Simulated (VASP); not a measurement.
Method: PBEsol GGA, VASP's PBE PAW potentials (set 64) (plane waves; VASP).

VASP ran on this input.

### POSCAR
```
Cr
1
    2.7827289239     0.0000000000     0.0000000000
    0.0000000000     2.7827289239     0.0000000000
   -0.0000000000    -0.0000000000     2.7827289239
Cr
2
Direct
  0.0000000000   0.0000000000   0.0000000000
  0.5000000000   0.5000000000   0.5000000000
```

**KPOINTS**
```
K-points
0
Gamma
 13 13 13
```

INCAR:
```
SYSTEM=Cr
PREC=Accurate; ENCUT=500; LREAL=.FALSE.
LASPH=.TRUE.
EDIFF=1E-6; NELM=100; ALGO=Normal
LMAXMIX=4
ISMEAR=1; SIGMA=0.1
GGA=PS
IBRION=2; NSW=40; ISIF=3
EDIFFG=-0.02; PSTRESS=100
LWAVE=.FALSE.; LCHARG=.FALSE.
```

POTCAR, in this order: Cr_pv (PBE.64 set). Program: vasp_std.

The run wrote:

**OSZICAR**
```
       N       E                     dE             d eps       ncg     rms          rms(c)
DAV:   1     0.223791197404E+03    0.22379E+03   -0.14224E+04  2696   0.183E+03
DAV:   2    -0.162413829256E+02   -0.24003E+03   -0.23811E+03  2888   0.497E+02
DAV:   3    -0.239088918818E+02   -0.76675E+01   -0.75511E+01  3464   0.101E+02
DAV:   4    -0.240116787585E+02   -0.10279E+00   -0.10263E+00  3176   0.119E+01
DAV:   5    -0.240141187294E+02   -0.24400E-02   -0.24401E-02  3624   0.149E+00    0.213E+01
DAV:   6    -0.205329020095E+02    0.34812E+01   -0.18622E+01  2816   0.534E+01    0.251E+00
DAV:   7    -0.204898909264E+02    0.43011E-01   -0.20004E-01  2880   0.492E+00    0.155E+00
DAV:   8    -0.204626377744E+02    0.27253E-01   -0.22255E-02  3576   0.215E+00    0.178E-01
DAV:   9    -0.204625081515E+02    0.12962E-03   -0.17727E-03  3136   0.423E-01    0.934E-02
DAV:  10    -0.204625125120E+02   -0.43605E-05   -0.83321E-05  3568   0.103E-01    0.304E-02
DAV:  11    -0.204625066914E+02    0.58205E-05   -0.57103E-05  2832   0.968E-02    0.279E-03
DAV:  12    -0.204625067802E+02   -0.88767E-07   -0.56373E-07  1424   0.101E-02
   1 F= -.19117569E+02 E0= -.19117652E+02  d E =-.191176E+02
```

OUTCAR:
```
------------------------ aborting loop because EDIFF is reached ----------------------------------------
  FORCE on cell =-STRESS in cart. coord.  units (eV):
  Direction    XX          YY          ZZ          XY          YZ          ZX
  --------------------------------------------------------------------------------------
  Total        1.3319430      1.3319430      1.3319430      0.0000000     -0.0000000      0.0000000
  in kB       99.0338129     99.0338129     99.0338129      0.0000000     -0.0000000      0.0000000
  external PRESSURE =      -0.9661871 kB  Pullay stress =     100.0000000 kB
  volume of cell :       21.55
      direct lattice vectors                 reciprocal lattice vectors
     2.782728924  0.000000000  0.000000000     0.359359473  0.000000000  0.000000000
     0.000000000  2.782728924  0.000000000     0.000000000  0.359359473  0.000000000
     0.000000000  0.000000000  2.782728924     0.000000000  0.000000000  0.359359473
 POSITION                                       TOTAL-FORCE (eV/Angst)
 -----------------------------------------------------------------------------------
      0.00000      0.00000      0.00000         0.000000      0.000000      0.000000
      1.39136      1.39136      1.39136        -0.000000     -0.000000     -0.000000
 -----------------------------------------------------------------------------------
    total drift:                               -0.000000      0.000000      0.000000
  FREE ENERGIE OF THE ION-ELECTRON SYSTEM (eV)
  ---------------------------------------------------
  free  energy   TOTEN  =       -20.4625067802 eV

  energy  without entropy=      -20.4627558173  energy(sigma->0) =      -20.46258979
  enthalpy is  TOTEN    =       -19.1175692148 eV   P V=        1.3449375654

 reached required accuracy - stopping structural energy minimisation
```
(Selected blocks of OUTCAR.)

The crystal is non-magnetic bcc Cr in its two-atom cubic cell, without the antiferromagnetic order that this cell could hold. It was relaxed first under an external pressure of 10 GPa. The run is not spin-polarised, so no magnetic state was tried.
